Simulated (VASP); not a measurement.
**TaSO: single point with PBE+D3(BJ)**

TaSO, a slab with vacuum:

```xyz
6
Lattice="3.1804 0.0000 0.0000 -1.5902 2.7543 0.0000 0.0000 0.0000 43.2212" Properties=species:S:1:pos:R:3 pbc="T T T"
Ta    0.0000    0.0000   19.2322
Ta    1.5902    0.9181   24.5650
O     0.0000    1.8362   20.2649
O     0.0000    1.8362   25.6050
S     1.5902    0.9181   17.6166
S     0.0000    0.0000   22.9559
```

The cell was built by a generator and needn't be a form met in nature.

- Program: VASP 6.6.1
- Task: single point
- Functional: PBE
- Dispersion: D3(BJ)
- Potentials or basis: VASP PAW PBE potentials, release 64 (Ta_pv, O, S)
- Cutoff: 520 eV
- k mesh: 15 × 15 × 1
- Occupations: gaussian, width 0.1 eV
- Spin: no spin polarisation

```
Largest force              : 0.060 eV/Å
Band gap on the k mesh     : none (metal or under the smearing width)
Dispersion energy per atom : -0.265 eV
```

Forces on the atoms (eV/Å):
```
Ta   0.000  0.000 -0.059
Ta   0.000  0.000 -0.043
O    0.000  0.000  0.060
O    0.000  0.000  0.041
S    0.000  0.000 -0.003
S    0.000  0.000  0.003
```

Levels at points of the mesh, in eV from the Fermi level:
```csv
k point,band 20,band 21,band 22,band 23,band 24,band 25
"(0.00, 0.00, 0.00)",-1.33,-1.27,-1.27,0.22,0.22,0.24
```

Wall time 12 min on 1 thread of Intel(R) Xeon(R) Platinum 8488C (Sapphire Rapids), with other jobs on the host, peak memory 0.62 GiB.

The run has no spin-orbit coupling, so splittings on Ta are missing.
